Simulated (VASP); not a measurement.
Computed with PBEsol GGA, VASP's PBE PAW potentials (set 64) (plane waves; VASP).

VASP input:

INCAR:
```
ALGO=Normal
EDIFF=1E-6
ENCUT=300
GGA=PS
ISIF=2
ISMEAR=-1
LASPH=T
LCHARG=F
LMAXMIX=6
LREAL=F
LWAVE=F
NELM=100
PREC=Accurate
SIGMA=0.136
SYSTEM=HfGe2
```

### KPOINTS
```
kpoints
0
gamma
 4 4 4
0 0 0
```

### POSCAR
```
HfGe2
1
    1.9077000000    -7.5020000000     0.0000000000
    1.9077000000     7.5020000000     0.0000000000
    0.0000000000     0.0000000000     3.7798000000
Hf Ge
2 4
Direct
  0.8940000000   0.1060000000   0.2500000000
  0.1060000000   0.8940000000   0.7500000000
  0.2500000000   0.7500000000   0.2500000000
  0.7500000000   0.2500000000   0.7500000000
  0.5590000000   0.4410000000   0.2500000000
  0.4410000000   0.5590000000   0.7500000000
```

POTCAR, in this order: Hf_pv Ge_d (PBE.64 set). Program: vasp_std.

The resulting files:

**OSZICAR**
```
       N       E                     dE             d eps       ncg     rms          rms(c)
DAV:   1     0.634024876398E+03    0.63402E+03   -0.27383E+04  2258   0.311E+03
DAV:   2     0.634067943565E+02   -0.57062E+03   -0.55727E+03  1890   0.700E+02
DAV:   3    -0.405785541498E+02   -0.10399E+03   -0.10137E+03  2167   0.191E+02
DAV:   4    -0.455858962899E+02   -0.50073E+01   -0.49653E+01  2308   0.471E+01
DAV:   5    -0.456861726646E+02   -0.10028E+00   -0.99936E-01  2276   0.691E+00    0.560E+01
DAV:   6    -0.442454262249E+02    0.14407E+01   -0.41934E+00  2458   0.655E+00    0.349E+01
DAV:   7    -0.441220096854E+02    0.12342E+00   -0.16627E+00  2268   0.853E+00    0.389E+00
DAV:   8    -0.440744645343E+02    0.47545E-01   -0.27386E-01  2373   0.339E+00    0.174E+00
DAV:   9    -0.440710194346E+02    0.34451E-02   -0.76022E-02  2268   0.181E+00    0.504E-01
DAV:  10    -0.440700797425E+02    0.93969E-03   -0.11875E-02  2391   0.823E-01    0.343E-01
DAV:  11    -0.440700184390E+02    0.61304E-04   -0.13432E-03  2412   0.319E-01    0.118E-01
DAV:  12    -0.440700049409E+02    0.13498E-04   -0.15807E-04  2380   0.107E-01    0.406E-02
DAV:  13    -0.440700063510E+02   -0.14101E-05   -0.86098E-06  2125   0.198E-02    0.872E-03
DAV:  14    -0.440700062954E+02    0.55516E-07   -0.12289E-06  1405   0.149E-02
   1 F= -.44070006E+02 E0= -.44000031E+02  d E =-.139951E+00
```

File OUTCAR:
```
------------------------ aborting loop because EDIFF is reached ----------------------------------------
  FORCE on cell =-STRESS in cart. coord.  units (eV):
  Direction    XX          YY          ZZ          XY          YZ          ZX
  --------------------------------------------------------------------------------------
  Total       -2.5740983     -4.8610094     -2.6536947      0.0000000     -0.0000000      0.0000000
  in kB      -38.1197253    -71.9865044    -39.2984649      0.0000000     -0.0000000      0.0000000
  external PRESSURE =     -49.8015649 kB  Pullay stress =       0.0000000 kB
  volume of cell :      108.19
      direct lattice vectors                 reciprocal lattice vectors
     1.907700000 -7.502000000  0.000000000     0.262095717 -0.066648894  0.000000000
     1.907700000  7.502000000  0.000000000     0.262095717  0.066648894  0.000000000
     0.000000000  0.000000000  3.779800000     0.000000000  0.000000000  0.264564263
  FREE ENERGIE OF THE ION-ELECTRON SYSTEM (eV)
  ---------------------------------------------------
  free  energy   TOTEN  =       -44.0700062954 eV

  energy  without entropy=      -43.9300556303  energy(sigma->0) =      -44.00003096
```
(Selected blocks of OUTCAR.)

At this cut-off the stress carries a Pulay error, which pulls relaxed volumes low.

The structure comes from a measured HfGe2 entry of the Crystallography Open Database, whose conditions weren't checked. The cell was not relaxed at this level. The k-mesh is coarse (spacing up to 0.42 per Å, 2π included), so the numbers may not be converged in it. The run is one of a series of settings (GGA = PS, POTCAR Hf_pv Ge_d (PBE.64 set) against the base run), some of them coarse on purpose.
